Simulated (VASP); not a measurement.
# InBiTe3 (Pm-3m) in VASP: single point with PBE

Aim: the single point of InBiTe3 with PBE.

Everything below comes from runs of VASP 6.6.1. Logs are shortened: lines on timing, memory, paths and dates and some standing lists are left out, and cuts for length are marked.

**1. The crystal as given**

The structure is cubic, space group Pm-3m (No. 221). The conventional cell has a = 5.839 Å, b = 5.839 Å, c = 5.839 Å, α = 90.00°, β = 90.00°, γ = 90.00°. Bi (site symmetry m-3m) has 12 Te at 4.13 Å as nearest neighbours. In (site symmetry m-3m) is surrounded by 6 Te at 2.92 Å. Te (site symmetry 4/mmm) is surrounded by 2 In at 2.92 Å.

The cell was built by a generator and needn't be a form met in nature.

**2. Single point, PBE**

File INCAR:

```
ALGO = Normal
EDIFF = 1E-7
ENCUT = 520
GGA = PE
ISIF = 2
ISMEAR = 0
LASPH = T
LCHARG = T
LELF = T
LREAL = F
LVHAR = T
LWAVE = F
NBANDS = 31
NELM = 60
PREC = Accurate
SIGMA = 0.1
```

File KPOINTS:

```
k-points
0
Gamma
  4 4 4
```

File POSCAR:

```
InBiTe3
1.0
    5.8394000000      0.0000000000      0.0000000000
    0.0000000000      5.8394000000      0.0000000000
    0.0000000000      0.0000000000      5.8394000000
Bi In Te
1 1 3
Direct
    0.0000000000      0.0000000000      0.0000000000
    0.5000000000      0.5000000000      0.5000000000
    0.5000000000      0.5000000000      0.0000000000
    0.5000000000      0.0000000000      0.5000000000
    0.0000000000      0.5000000000      0.5000000000
```

Potentials or basis: VASP PAW PBE potentials, release 64 (Bi_d, In_d, Te).

Run with:

```sh
> cat potpaw_PBE.64/Bi_d/POTCAR potpaw_PBE.64/In_d/POTCAR potpaw_PBE.64/Te/POTCAR > POTCAR
> mpirun -np 1 vasp_std > vasp.out
```

OUTCAR:

```text
EDIFF = 1E-7
   ENCUT = 520
   GGA = PE
   ISIF = 2
   ISMEAR = 0
   LASPH = T
   LREAL = F
   NELM = 60
   PREC = Accurate

 ion  position               nearest neighbor table
   1  0.000  0.000  0.000-
   2  0.500  0.500  0.500-   3 2.92   4 2.92   5 2.92   3 2.92   4 2.92   5 2.92
   3  0.500  0.500  0.000-   2 2.92   2 2.92
   4  0.500  0.000  0.500-   2 2.92   2 2.92
   5  0.000  0.500  0.500-   2 2.92   2 2.92

  LATTYP: Found a simple cubic cell.
 ALAT       =     5.8394000000

  Lattice vectors:

 A1 = (   5.8394000000,   0.0000000000,   0.0000000000)
 A2 = (   0.0000000000,   5.8394000000,   0.0000000000)
 A3 = (   0.0000000000,   0.0000000000,   5.8394000000)

Analysis of symmetry for initial positions (statically):
=====================================================================
 Subroutine PRICEL returns:
 Original cell was already a primitive cell.

 Routine SETGRP: Setting up the symmetry group for a
 simple cubic supercell.

 Subroutine GETGRP returns: Found 48 space group operations
 (whereof 48 operations were pure point group operations)
 out of a pool of 48 trial point group operations.

The static configuration has the point symmetry O_h .

Analysis of symmetry for dynamics (positions and initial velocities):
=====================================================================
 Subroutine PRICEL returns:
 Original cell was already a primitive cell.

 Routine SETGRP: Setting up the symmetry group for a
 simple cubic supercell.

 Subroutine GETGRP returns: Found 48 space group operations
 (whereof 48 operations were pure point group operations)
 out of a pool of 48 trial point group operations.

The dynamic configuration has the point symmetry O_h .

 Subroutine INISYM returns: Found 48 space group operations
 (whereof 48 operations are pure point group operations),
 and found     1 'primitive' translations

----------------------------------------------------------------------------------------

                                     Primitive cell

  volume of cell :     199.1153

  direct lattice vectors                    reciprocal lattice vectors
     5.839400000  0.000000000  0.000000000     0.171250471  0.000000000  0.000000000
     0.000000000  5.839400000  0.000000000     0.000000000  0.171250471  0.000000000
     0.000000000  0.000000000  5.839400000     0.000000000  0.000000000  0.171250471

[... 74 lines left out ...]
   EDIFF  = 0.1E-06   stopping-criterion for ELM
   LREAL  =      F    real-space projection
   EDIFFG = 0.1E-05   stopping-criterion for IOM
   NSW    =      0    number of steps for IOM
   IBRION =     -1    ionic relax: 0-MD 1-quasi-New 2-CG
   NFREE  =      0    steps in history (QN), initial steepest desc. (CG)
   ISIF   =      2    stress and relaxation
   ISYM   =      2    0-nonsym 1-usesym 2-fastsym
   POTIM  = 0.5000    time-step for ionic-motion
   TEBEG  =    0.0;   TEEND  =   0.0 temperature during run
   PSTRESS=    0.0 pullay stress
   NELECT =      46.0000    total number of electrons
   NUPDOWN=      -1.0000    fix difference up-down
   EMIN   =  10.00;   EMAX   =-10.00  energy-range for DOS
   EFERMI =   0.00;   METHOD = LEGACY
   ISMEAR =     0;   SIGMA  =   0.10  broadening in eV -4-tet -1-fermi 0-gaus
   EFERMI_NEDOS =   21; number of points for ismear=-14 and -15
   IALGO  =     38    algorithm
   IMIX   =      4    mixing-type and parameters
     AMIX     =   0.40;   BMIX     =  1.00
     AMIX_MAG =   1.60;   BMIX_MAG =  1.00
  volume/ion in A,a.u.               =      39.82       268.74
  Fermi-wavevector in a.u.,A,eV,Ry     =   1.004521  1.898270 13.729140  1.009063
  Thomas-Fermi vector in A             =   2.137143
   LORBIT       =      0    0 simple, 1 ext, 2 COOP (PROOUT), +10 PAW based schemes
   GGA     = PE    functional components
   LHFCALC =     F    Hartree Fock is set to
   AEXX    =    0.0000 exact exchange contribution
   IVDW    =     0    specifies the selected vdW correction
   LEPSILON=     F    determine dielectric tensor
   LRPA    =     F    only Hartree local field effects (RPA)
 non-spin polarized calculation
 Gauss-broadening in eV      SIGMA  =   0.10
  energy-cutoff  :      520.00
  volume of cell :      199.12
 maximum number of plane-waves:      5400
 NGX is ok and might be reduce to    48
   NGX = 21   NGY = 21   NGZ = 21

 number of electron      45.9999989 magnetization

 Free energy of the ion-electron system (eV)
  ---------------------------------------------------
  ext. energy  EPLUGINS =         0.00000000
  ---------------------------------------------------
  free energy    TOTEN  =       -13.58850103 eV

  energy without entropy =      -13.55266783  energy(sigma->0) =      -13.57058443

 E-fermi :   3.7548     XC(G=0):  -8.5215

 val. band max:        3.7171892222   @ k =   0.2500   0.2500   0.0000
 cond. band min:       3.7953500462   @ k =   0.2500   0.0000   0.0000
 fundamental gap:      0.0781608240
 Fermi energy:         3.7548366385

 k-point     1 :       0.0000    0.0000    0.0000
  band No.  band energies     occupation
      1     -19.6546      2.00000
      2     -19.6546      2.00000
      3     -19.6524      2.00000
      4     -19.6524      2.00000
      5     -19.6524      2.00000
      6     -10.8346      2.00000
[... 329 lines left out ...]
     30       8.0869      0.00000
     31       9.0959      0.00000

------------------------ aborting loop because EDIFF is reached ----------------------------------------

  FORCE on cell =-STRESS in cart. coord.  units (eV):
  Direction    XX          YY          ZZ          XY          YZ          ZX
  --------------------------------------------------------------------------------------
  -------------------------------------------------------------------------------------
  Total       -3.7158224     -3.7158224     -3.7158224      0.0000000     -0.0000000      0.0000000
  in kB      -29.8992885    -29.8992885    -29.8992885      0.0000000     -0.0000000      0.0000000
  external PRESSURE =     -29.8992885 kB  Pullay stress =       0.0000000 kB

 VOLUME and BASIS-vectors are now :
 -----------------------------------------------------------------------------
  energy-cutoff  :      520.00
  volume of cell :      199.12
      direct lattice vectors                 reciprocal lattice vectors
     5.839400000  0.000000000  0.000000000     0.171250471  0.000000000  0.000000000
     0.000000000  5.839400000  0.000000000     0.000000000  0.171250471  0.000000000
     0.000000000  0.000000000  5.839400000     0.000000000  0.000000000  0.171250471

 POSITION                                       TOTAL-FORCE (eV/Angst)
 -----------------------------------------------------------------------------------
      0.00000      0.00000      0.00000         0.000000      0.000000      0.000000
      2.91970      2.91970      2.91970         0.000000      0.000000      0.000000
      2.91970      2.91970      0.00000         0.000000      0.000000      0.000000
      2.91970      0.00000      2.91970         0.000000      0.000000      0.000000
      0.00000      2.91970      2.91970         0.000000      0.000000      0.000000
 -----------------------------------------------------------------------------------
    total drift:                                0.000000     -0.000000     -0.000000

  FREE ENERGIE OF THE ION-ELECTRON SYSTEM (eV)
  ---------------------------------------------------
  free  energy   TOTEN  =       -13.5885010276 eV

  energy  without entropy=      -13.5526678300  energy(sigma->0) =      -13.57058443
```

Wall time 40 s (1 thread of Intel Xeon 6975P-C (Granite Rapids), shared host); peak memory 0.34 GiB.

Results:

* Free energy: -13.5885 eV
* Pressure: -3.0 GPa
* Band gap on the k mesh: none (metal or under the smearing width)

Levels at points of the mesh, in eV from the Fermi level:
| k point | band 21 | band 22 | band 23 | band 24 | band 25 | band 26 |
| --- | --- | --- | --- | --- | --- | --- |
| (0.00, 0.00, 0.00) | -1.05 | -0.57 | -0.57 | -0.57 | 1.33 | 1.33 |
| (0.50, 0.00, 0.00) | -0.93 | -0.48 | -0.41 | -0.41 | 0.68 | 0.68 |
| (0.50, 0.50, 0.00) | -1.10 | -0.37 | -0.16 | 0.48 | 0.86 | 0.86 |
| (0.50, 0.50, 0.50) | 0.50 | 0.50 | 0.50 | 1.24 | 1.24 | 1.24 |

Caveat: spin-orbit coupling is left out, which moves the levels of the heavy elements.
